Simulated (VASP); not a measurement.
# SnGeSe2 (P4/mmm) in VASP: settings compared

The runs below take SnGeSe2 through single point, with r2SCAN, PBE.

All numbers are computed with VASP 6.6.1; they aren't measurements. Logs are shortened: lines on timing, memory, paths and dates and some standing lists are left out, and cuts for length are marked.

## Step 1: The cell of the first run

Symmetry: P4/mmm, No. 123, tetragonal system. Conventional cell: a = 4.118 Å, b = 4.118 Å, c = 5.560 Å, α = 90.00°, β = 90.00°, γ = 90.00°. Ge (site symmetry 4/mmm) has 6 Se at 2.78 to 2.91 Å as nearest neighbours. Se (site symmetry 4/mmm) has 2 Ge at 2.78 Å and 4 Sn at 2.91 Å as nearest neighbours. Se (site symmetry 4/mmm) has 2 Sn at 2.78 Å and 4 Ge at 2.91 Å as nearest neighbours. Sn (site symmetry 4/mmm) has 6 Se at 2.78 to 2.91 Å as nearest neighbours.

The cell was built by a generator and needn't be a form met in nature.

## Step 2: Single point, r2SCAN (uniaxial_z strain -4.8%)

POSCAR reads:

```
SnGeSe2
1.0
    4.1184177199      0.0000000000      0.0000000000
    0.0000000000      4.1184177199      0.0000000000
    0.0000000000      0.0000000000      5.5602333511
Ge Se Sn
1 2 1
Direct
    0.0000000000      0.0000000000      0.0000000000
    0.0000000000      0.0000000000      0.5000000000
    0.5000000000      0.5000000000      0.0000000000
    0.5000000000      0.5000000000      0.5000000000
```

INCAR.step1 reads:

```
  PREC = Accurate
  ENCUT = 520
  ISMEAR = -1
  SIGMA = 0.02
  LREAL = False
  LASPH = True
  NELM = 100
  NBANDS = 28
  GGA = PE
  ALGO = Normal
  EDIFF = 1E-4
  LWAVE = True
  LCHARG = False
```

INCAR.step2 reads:

```
  PREC = Accurate
  ENCUT = 520
  EDIFF = 1E-7
  ISMEAR = -1
  SIGMA = 0.02
  LREAL = False
  LASPH = True
  NELM = 100
  ALGO = Normal
  ISIF = 2
  LWAVE = False
  LCHARG = False
  METAGGA = R2SCAN
  LMIXTAU = True
  NBANDS = 28
  ISTART = 1
```

KPOINTS reads:

```
regular mesh
0
Gamma
  6 6 4
```

Potentials or basis: VASP PAW PBE potentials, release 64 (Ge_d, Se, Sn_d).

On the command line:

```bash
$ cat potpaw_PBE.64/Ge_d/POTCAR potpaw_PBE.64/Se/POTCAR potpaw_PBE.64/Sn_d/POTCAR > POTCAR
$ cp INCAR.step1 INCAR
$ mpirun -np 1 vasp_std > vasp.out
$ cp INCAR.step2 INCAR
$ mpirun -np 1 vasp_std > vasp.out
```

OUTCAR:

```text
PREC = Accurate
   ENCUT = 520
   EDIFF = 1E-7
   ISMEAR = -1
   LREAL = False
   LASPH = True
   NELM = 100
   ISIF = 2
   METAGGA = R2SCAN
   ISTART = 1

 ion  position               nearest neighbor table
   1  0.000  0.000  0.000-   2 2.78   2 2.78
   2  0.000  0.000  0.500-   1 2.78   1 2.78   4 2.91   4 2.91   4 2.91   4 2.91
   3  0.500  0.500  0.000-   4 2.78   4 2.78
   4  0.500  0.500  0.500-   3 2.78   3 2.78   2 2.91   2 2.91   2 2.91   2 2.91

  LATTYP: Found a simple tetragonal cell.
 ALAT       =     4.1184177199
 C/A-ratio  =     1.3500897017

  Lattice vectors:

 A1 = (   4.1184177199,   0.0000000000,   0.0000000000)
 A2 = (   0.0000000000,   4.1184177199,   0.0000000000)
 A3 = (   0.0000000000,   0.0000000000,   5.5602333511)

Analysis of symmetry for initial positions (statically):
=====================================================================
 Subroutine PRICEL returns:
 Original cell was already a primitive cell.

 Routine SETGRP: Setting up the symmetry group for a
 simple tetragonal supercell.

 Subroutine GETGRP returns: Found 16 space group operations
 (whereof 16 operations were pure point group operations)
 out of a pool of 16 trial point group operations.

The static configuration has the point symmetry D_4h.

Analysis of symmetry for dynamics (positions and initial velocities):
=====================================================================
 Subroutine PRICEL returns:
 Original cell was already a primitive cell.

 Routine SETGRP: Setting up the symmetry group for a
 simple tetragonal supercell.

 Subroutine GETGRP returns: Found 16 space group operations
 (whereof 16 operations were pure point group operations)
 out of a pool of 16 trial point group operations.

The dynamic configuration has the point symmetry D_4h.

 Subroutine INISYM returns: Found 16 space group operations
 (whereof 16 operations are pure point group operations),
 and found     1 'primitive' translations

----------------------------------------------------------------------------------------

                                     Primitive cell

  volume of cell :      94.3091

  direct lattice vectors                    reciprocal lattice vectors
     4.118417720  0.000000000  0.000000000     0.242811698  0.000000000  0.000000000
     0.000000000  4.118417720  0.000000000     0.000000000  0.242811698  0.000000000
     0.000000000  0.000000000  5.560233351     0.000000000  0.000000000  0.179848567

  length of vectors
     4.118417720  4.118417720  5.560233351     0.242811698  0.242811698  0.179848567

  position of ions in fractional coordinates (direct lattice)
     0.000000000  0.000000000  0.000000000
     0.000000000  0.000000000  0.500000000
     0.500000000  0.500000000  0.000000000
     0.500000000  0.500000000  0.500000000

  ion indices of the primitive-cell ions
   primitive index   ion index
                 1           1
                 2           2
                 3           3
                 4           4

----------------------------------------------------------------------------------------

 KPOINTS: regular mesh

Automatic generation of k-mesh.
 Grid dimensions read from file:
 generate k-points for:    6    6    4

 Generating k-lattice:

  Cartesian coordinates                     Fractional coordinates (reciprocal lattice)
     0.040468616  0.000000000  0.000000000     0.166666667  0.000000000  0.000000000
     0.000000000  0.040468616  0.000000000     0.000000000  0.166666667  0.000000000
     0.000000000  0.000000000  0.044962142     0.000000000  0.000000000  0.250000000

  Length of vectors
     0.040468616  0.040468616  0.044962142

  Shift w.r.t. Gamma in fractional coordinates (k-lattice)
     0.000000000  0.000000000  0.000000000

 Subroutine IBZKPT returns following result:
 ===========================================

 Found     30 irreducible k-points:

 Following reciprocal coordinates:
            Coordinates               Weight
  0.000000  0.000000  0.000000      1.000000
  0.166667  0.000000  0.000000      4.000000
  0.333333  0.000000  0.000000      4.000000
  0.500000  0.000000  0.000000      2.000000
  0.166667  0.166667  0.000000      4.000000
  0.333333  0.166667  0.000000      8.000000
[... 16 lines left out ...]
  0.333333  0.000000  0.500000      4.000000
  0.500000  0.000000  0.500000      2.000000
 [... further k-points ...]
   k-points           NKPTS =     30   k-points in BZ     NKDIM =     30   number of bands    NBANDS=     28
   number of dos      NEDOS =    301   number of ions     NIONS =      4
   total plane-waves  NPLWV =  43008
   dimension x,y,z NGX =    32 NGY =   32 NGZ =   42
   dimension x,y,z NGXF=    64 NGYF=   64 NGZF=   84
   ions per type =               1   2   1
   NGX,Y,Z   is equivalent  to a cutoff of  12.92, 12.92, 12.56 a.u.
   NGXF,Y,Z  is equivalent  to a cutoff of  25.83, 25.83, 25.12 a.u.
 SYSTEM =  unknown system
[... 57 lines left out ...]

 E-fermi :   5.9842     XC(G=0): -10.7218

 val. band max:        5.8390420414   @ k =   0.5000   0.0000   0.5000
 cond. band min:       6.1070916237   @ k =   0.5000   0.0000   0.5000
 fundamental gap:      0.2680495823
 Fermi energy:         5.9841683275

 k-point     1 :       0.0000    0.0000    0.0000
  band No.  band energies     occupation
      1     -20.0976      2.00000
      2     -20.0959      2.00000
      3     -20.0864      2.00000
      4     -20.0777      2.00000
      5     -20.0777      2.00000
      6     -16.5156      2.00000
[... 20 lines left out ...]
     27      12.0311      0.00000
     28      12.0311      0.00000

 k-point     2 :       0.1667    0.0000    0.0000
  band No.  band energies     occupation
      1     -20.0982      2.00000
      2     -20.0953      2.00000
      3     -20.0859      2.00000
      4     -20.0779      2.00000
      5     -20.0776      2.00000
      6     -16.5123      2.00000
[... 20 lines left out ...]
     27      12.0624      0.00000
     28      12.2585      0.00000

 k-point     3 :       0.3333    0.0000    0.0000
  band No.  band energies     occupation
      1     -20.0993      2.00000
      2     -20.0941      2.00000
      3     -20.0848      2.00000
      4     -20.0784      2.00000
      5     -20.0776      2.00000
      6     -16.5066      2.00000
[... 20 lines left out ...]
     27      12.5097      0.00000
     28      12.9383      0.00000

 k-point     4 :       0.5000    0.0000    0.0000
  band No.  band energies     occupation
      1     -20.0998      2.00000
      2     -20.0936      2.00000
      3     -20.0842      2.00000
      4     -20.0787      2.00000
      5     -20.0776      2.00000
      6     -16.5042      2.00000
[... 20 lines left out ...]
     27      13.4883      0.00000
     28      13.8985      0.00000

 k-point     5 :       0.1667    0.1667    0.0000
  band No.  band energies     occupation
      1     -20.0988      2.00000
      2     -20.0946      2.00000
      3     -20.0855      2.00000
      4     -20.0779      2.00000
      5     -20.0779      2.00000
      6     -16.5091      2.00000
[... 20 lines left out ...]
     27      12.5364      0.00000
     28      12.7077      0.00000

 k-point     6 :       0.3333    0.1667    0.0000
  band No.  band energies     occupation
      1     -20.1001      2.00000
      2     -20.0933      2.00000
      3     -20.0846      2.00000
      4     -20.0784      2.00000
      5     -20.0778      2.00000
      6     -16.5035      2.00000
[... 463 lines left out ...]
      5     -20.0777      2.00000
      6     -16.5055      2.00000
[... 20 lines left out ...]
     27      10.9247      0.00000
     28      10.9247      0.00000

 k-point    22 :       0.1667    0.0000    0.5000
  band No.  band energies     occupation
      1     -20.0982      2.00000
      2     -20.0953      2.00000
      3     -20.0850      2.00000
      4     -20.0780      2.00000
      5     -20.0777      2.00000
      6     -16.5022      2.00000
[... 20 lines left out ...]
     27      10.9884      0.00000
     28      11.2406      0.00000

 k-point    23 :       0.3333    0.0000    0.5000
  band No.  band energies     occupation
      1     -20.0993      2.00000
      2     -20.0941      2.00000
      3     -20.0839      2.00000
      4     -20.0785      2.00000
      5     -20.0777      2.00000
      6     -16.4968      2.00000
[... 20 lines left out ...]
     27      13.2102      0.00000
     28      13.2942      0.00000

 k-point    24 :       0.5000    0.0000    0.5000
  band No.  band energies     occupation
      1     -20.0998      2.00000
      2     -20.0936      2.00000
      3     -20.0833      2.00000
      4     -20.0788      2.00000
      5     -20.0776      2.00000
      6     -16.4945      2.00000
[... 20 lines left out ...]
     27      15.3295      0.00000
     28      15.4333      0.00000

 [... further k-points ...]

------------------------ aborting loop because EDIFF is reached ----------------------------------------

  FORCE on cell =-STRESS in cart. coord.  units (eV):
  Direction    XX          YY          ZZ          XY          YZ          ZX
  --------------------------------------------------------------------------------------
  -------------------------------------------------------------------------------------
  Total        0.1887179      0.1887179      5.8611411      0.0000000     -0.0000000     -0.0000000
  in kB        3.2060477      3.2060477     99.5723956      0.0000000     -0.0000000     -0.0000000
  external PRESSURE =      35.3281637 kB  Pullay stress =       0.0000000 kB

 VOLUME and BASIS-vectors are now :
 -----------------------------------------------------------------------------
  energy-cutoff  :      520.00
  volume of cell :       94.31
      direct lattice vectors                 reciprocal lattice vectors
     4.118417720  0.000000000  0.000000000     0.242811698  0.000000000  0.000000000
     0.000000000  4.118417720  0.000000000     0.000000000  0.242811698  0.000000000
     0.000000000  0.000000000  5.560233351     0.000000000  0.000000000  0.179848567

 POSITION                                       TOTAL-FORCE (eV/Angst)
 -----------------------------------------------------------------------------------
      0.00000      0.00000      0.00000         0.000000      0.000000      0.000000
      0.00000      0.00000      2.78012         0.000000      0.000000      0.000000
      2.05921      2.05921      0.00000         0.000000      0.000000      0.000000
      2.05921      2.05921      2.78012         0.000000      0.000000      0.000000
 -----------------------------------------------------------------------------------
    total drift:                                0.000000      0.000000     -0.000000

  FREE ENERGIE OF THE ION-ELECTRON SYSTEM (eV)
  ---------------------------------------------------
  free  energy   TOTEN  =       -68.0676398977 eV

  energy  without entropy=      -68.0676210742  energy(sigma->0) =      -68.06763049
```

Run time: 2.6 min. Hardware: 1 thread of Intel Xeon Platinum 8488C (Sapphire Rapids), shared host; peak memory 0.26 GiB.

Results:

| Quantity | Value |
| --- | --- |
| Free energy | -68.0676 eV |
| Pressure | 3.5 GPa |
| Band gap on the k mesh | 0.27 eV, direct |

Levels at points of the mesh, in eV from the valence-band top:
| k point | band 16 | band 17 | band 18 | band 19 | band 20 | band 21 | band 22 | band 23 | band 24 | band 25 |
| --- | --- | --- | --- | --- | --- | --- | --- | --- | --- | --- |
| (0.00, 0.00, 0.00) | -4.47 | -4.47 | -3.00 | -2.45 | -2.45 | 3.01 | 3.97 | 3.97 | 5.33 | 6.17 |
| (0.50, 0.00, 0.00) | -4.95 | -2.67 | -2.57 | -1.50 | -0.79 | 1.20 | 1.59 | 1.71 | 2.08 | 5.36 |
| (0.50, 0.50, 0.00) | -5.93 | -4.66 | -4.62 | -4.03 | -4.03 | 3.20 | 3.20 | 5.26 | 5.26 | 6.18 |
| (0.00, 0.00, 0.50) | -3.66 | -3.51 | -3.51 | -1.95 | -1.36 | 2.29 | 3.02 | 4.07 | 4.07 | 4.09 |
| (0.50, 0.00, 0.50) | -2.33 | -2.31 | -2.27 | -0.06 | 0.00 | 0.27 | 0.50 | 0.91 | 1.26 | 1.55 |
| (0.50, 0.50, 0.50) | -5.61 | -5.38 | -5.38 | -0.97 | -0.21 | 1.23 | 2.25 | 5.15 | 5.15 | 5.52 |

Caveat: the PAW data sets were made with another functional, which shifts forces and pressure a little; spin-orbit coupling is left out, which moves the levels of the heavy elements.

## Step 3: Single point, r2SCAN (biaxial_xy strain -3.7%)

POSCAR reads:

```
SnGeSe2
1.0
    3.9660362642      0.0000000000      0.0000000000
    0.0000000000      3.9660362642      0.0000000000
    0.0000000000      0.0000000000      5.8424223506
Ge Se Sn
1 2 1
Direct
    0.0000000000      0.0000000000      0.0000000000
    0.0000000000      0.0000000000      0.5000000000
    0.5000000000      0.5000000000      0.0000000000
    0.5000000000      0.5000000000      0.5000000000
```

INCAR.step1 reads:

```
PREC     = Accurate       # precision mode
ENCUT    = 520            # plane-wave cutoff, eV
ISMEAR   = -1             # smearing method
SIGMA    = 0.02           # smearing width, eV
LREAL    = F              # projectors in reciprocal space
LASPH    = T              # aspherical terms in the spheres
NELM     = 100            # most SCF steps
NBANDS   = 28             # bands
GGA      = PE             # functional
ALGO     = Normal         # electronic algorithm
EDIFF    = 1E-4           # SCF threshold, eV
LWAVE    = T              # write WAVECAR
LCHARG   = F              # write CHGCAR
```

INCAR.step2 reads:

```
PREC     = Accurate       # precision mode
ENCUT    = 520            # plane-wave cutoff, eV
EDIFF    = 1E-6           # SCF threshold, eV
ISMEAR   = -1             # smearing method
SIGMA    = 0.02           # smearing width, eV
LREAL    = F              # projectors in reciprocal space
LASPH    = T              # aspherical terms in the spheres
NELM     = 100            # most SCF steps
ALGO     = Normal         # electronic algorithm
ISIF     = 2              # what is computed and relaxed
LWAVE    = F              # write WAVECAR
LCHARG   = F              # write CHGCAR
METAGGA  = R2SCAN         # meta-GGA
LMIXTAU  = T            
NBANDS   = 28             # bands
ISTART   = 1
```

KPOINTS reads:

```
Automatic mesh
0
Gamma
  6 6 4
```

Potentials or basis: VASP PAW PBE potentials, release 64 (Ge_d, Se, Sn_d).

On the command line:

```bash
$ cat potpaw_PBE.64/Ge_d/POTCAR potpaw_PBE.64/Se/POTCAR potpaw_PBE.64/Sn_d/POTCAR > POTCAR
$ cp INCAR.step1 INCAR
$ mpirun -np 1 vasp_std > vasp.out
$ cp INCAR.step2 INCAR
$ mpirun -np 1 vasp_std > vasp.out
```

Wall time 3.3 min (1 thread of Intel Xeon Platinum 8488C (Sapphire Rapids), shared host); peak memory 0.26 GiB.

It converged, with:

```yaml
Free_energy: -68.0432 eV
Pressure: 5.4 GPa
Band_gap_on_the_k_mesh: 0.08 eV, indirect (least direct gap 0.15 eV)
```

Stress tensor (GPa, compression positive):
```
7.74 0.00 0.00
0.00 7.74 0.00
0.00 0.00 0.75
```

Levels at points of the mesh, in eV from the valence-band top:
| k point | band 17 | band 18 | band 19 | band 20 | band 21 | band 22 | band 23 | band 24 |
| --- | --- | --- | --- | --- | --- | --- | --- | --- |
| (0.00, 0.00, 0.00) | -4.56 | -2.97 | -2.97 | -2.51 | 3.01 | 3.72 | 4.73 | 4.73 |
| (0.50, 0.00, 0.00) | -2.66 | -2.53 | -0.98 | -0.29 | 1.01 | 1.59 | 1.59 | 1.92 |
| (0.50, 0.50, 0.00) | -4.92 | -4.92 | -4.40 | -4.39 | 2.88 | 2.88 | 4.79 | 6.17 |
| (0.00, 0.00, 0.50) | -3.75 | -3.75 | -2.91 | -2.25 | 2.13 | 2.80 | 3.93 | 4.06 |
| (0.50, 0.00, 0.50) | -2.53 | -2.39 | -0.11 | -0.07 | 0.08 | 0.57 | 0.87 | 0.90 |
| (0.50, 0.50, 0.50) | -5.91 | -5.91 | -1.64 | -0.95 | 0.81 | 1.71 | 5.46 | 5.46 |

Caveat: the PAW data sets were made with another functional, which shifts forces and pressure a little; spin-orbit coupling is left out, which moves the levels of the heavy elements. A k mesh can miss the band edges.

## Step 4: Single point, PBE (uniaxial_z strain -4.8%)

INCAR reads:

```
  ALGO = Normal
  EDIFF = 1E-6
  ENCUT = 520
  GGA = PE
  ISIF = 2
  ISMEAR = -1
  LASPH = T
  LCHARG = F
  LREAL = F
  LWAVE = F
  NBANDS = 28
  NELM = 100
  PREC = Accurate
  SIGMA = 0.02
```

KPOINTS reads:

```
k-points
0
Gamma
  6 6 4
```

POSCAR reads:

```
SnGeSe2
1.0
    4.1184177199      0.0000000000      0.0000000000
    0.0000000000      4.1184177199      0.0000000000
    0.0000000000      0.0000000000      5.5602333511
Ge Se Sn
1 2 1
Direct
    0.0000000000      0.0000000000      0.0000000000
    0.0000000000      0.0000000000      0.5000000000
    0.5000000000      0.5000000000      0.0000000000
    0.5000000000      0.5000000000      0.5000000000
```

On the command line:

```bash
$ cat potpaw_PBE.64/Ge_d/POTCAR potpaw_PBE.64/Se/POTCAR potpaw_PBE.64/Sn_d/POTCAR > POTCAR
$ mpirun -np 1 vasp_std > vasp.out
```

Wall time 51 s (1 thread of Intel Xeon Platinum 8488C (Sapphire Rapids), shared host); peak memory 0.24 GiB.

Results (log left out):

* Free energy: -16.3579 eV
* Pressure: 4.8 GPa
* Band gap on the k mesh: 0.06 eV, indirect (least direct gap 0.15 eV)

Stress tensor (GPa, compression positive):
```
 1.61  0.00  0.00
 0.00  1.61  0.00
 0.00  0.00 11.20
```

Levels at points of the mesh, in eV from the valence-band top:
```tsv
k point	band 18	band 19	band 20	band 21	band 22	band 23
(0.00, 0.00, 0.00)	-2.71	-2.17	-2.17	2.72	3.81	3.81
(0.50, 0.00, 0.00)	-2.34	-1.44	-0.78	1.22	1.46	1.53
(0.50, 0.50, 0.00)	-4.30	-3.73	-3.73	2.89	2.89	5.02
(0.00, 0.00, 0.50)	-3.23	-1.84	-1.28	2.17	2.81	3.78
(0.50, 0.00, 0.50)	-2.03	-0.14	-0.09	0.06	0.51	0.90
(0.50, 0.50, 0.50)	-5.08	-0.84	-0.14	1.17	2.07	4.88
```

Caveat: spin-orbit coupling is left out, which moves the levels of the heavy elements.

## Step 5: Overview

| level | cell | gap on the mesh (eV) | pressure (GPa) |
| --- | --- | --- | --- |
| r2SCAN | uniaxial_z strain -4.8% | 0.27 | 3.5 |
| r2SCAN | biaxial_xy strain -3.7% | 0.08 | 5.4 |
| PBE | uniaxial_z strain -4.8% | 0.06 | 4.8 |

Alike in all rows: task single point; potentials or basis VASP PAW PBE potentials, release 64 (Ge_d, Se, Sn_d); no spin polarisation; k mesh 6 × 6 × 4; cutoff (eV) 520; smearing fermi-dirac 0.02 eV.

Caveats: spin-orbit coupling is left out, which moves the levels of the heavy elements; the PAW data sets were made with another functional, which shifts forces and pressure a little (some runs).

Absolute energies hang on the potentials; compare differences alone.
